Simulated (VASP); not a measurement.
Computed with PBEsol GGA, VASP's PBE PAW potentials (set 64) (plane waves; VASP 6.6.1).

VASP ran on this input.

### POSCAR
```
MgBr2
1
    3.8136806191     0.0000000000     0.0000000000
   -1.9068403095     3.3027442842    -0.0000000000
   -0.0000000000     0.0000000000     6.4494370926
Mg Br
1 2
Direct
  0.0000000000   0.0000000000   0.0000000000
  0.3333330000   0.6666670000   0.2332974936
  0.6666670000   0.3333330000   0.7667025064
```

INCAR:
```
ALGO=Normal
EDIFF=1E-8
ENCUT=400
GGA=PS
IBRION=8
ISMEAR=0
LASPH=.TRUE.
LCHARG=.FALSE.
LEPSILON=.TRUE.
LMAXMIX=4
LREAL=.FALSE.
LWAVE=.FALSE.
NELM=100
NSW=1
PREC=Accurate
SIGMA=0.01
SYSTEM=MgBr2
```

### KPOINTS
```
Regular mesh
0
Gamma
 7 7 4
```

POTCAR, in this order: Mg Br (PBE.64 set). Program: vasp_std.

Task: What will the output report for the number of irreducible k-points (NKPTS), number of bands (NBANDS), largest plane-wave count, number of space-group operations, FFT grid (NGX, NGY, NGZ)?

Result: 
| Quantity | Result |
|---|---|
| number of irreducible k-points (NKPTS) | 28 |
| number of bands (NBANDS) | 12 |
| largest plane-wave count | 1498 |
| number of space-group operations | 12 |
| FFT grid (NGX, NGY, NGZ) | 28 × 28 × 42 |

The structure comes from a computed database's MgBr2 entry (P-3m1); how it stands against other phases isn't given here. It was relaxed first.
